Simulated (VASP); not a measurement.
VASP runs on P (space group P1) share one base input (PBE GGA, plane waves, VASP's PBE PAW potentials (set 64)) and change the settings named in each case.

**POSCAR**
```
P
1
    1.6550000000    -5.2400000000     0.0000000000
    1.6550000000     5.2400000000     0.0000000000
    0.0000000000     0.0000000000     4.3800000000
P
4
Direct
  0.0989850000   0.8986720000   0.9178370000
  0.3961580000   0.6013270000   0.4111790000
  0.5947290000   0.3898570000   0.5851190000
  0.9101280000   0.1101440000   0.0858660000
```

**KPOINTS**
```
Automatic mesh
0
Gamma
6 6 4
0 0 0
```

**INCAR**
```
ALGO  =  Normal
EDIFF  =  1E-7
ENCUT  =  550
GGA  =  PE
ISIF  =  2
ISMEAR  =  0
LASPH  =  .TRUE.
LCHARG  =  .FALSE.
LREAL  =  .FALSE.
LWAVE  =  .FALSE.
NELM  =  100
PREC  =  Accurate
SIGMA  =  0.05
SYSTEM  =  P
```

POTCAR, in this order: P (PBE.64 set). Program: vasp_std.

```csv
change,electronic steps
base run,13
"LOPTICS = .TRUE., NBANDS = 11, NEDOS = 601",13
"LOPTICS = .TRUE., NBANDS = 12, NEDOS = 601",13
"LOPTICS = .TRUE., NBANDS = 14, NEDOS = 601",13
"LOPTICS = .TRUE., NBANDS = 18, NEDOS = 601",13
"LOPTICS = .TRUE., NBANDS = 26, NEDOS = 601",13
"LOPTICS = .TRUE., NBANDS = 42, NEDOS = 601",14
"LOPTICS = .TRUE., NBANDS = 74, NEDOS = 601",13
"LOPTICS = .TRUE., NBANDS = 138, NEDOS = 601",13
```

The structure is that of black phosphorus, in its four-atom primitive cell. The cell was not relaxed at this level, atoms are displaced from their ideal sites.
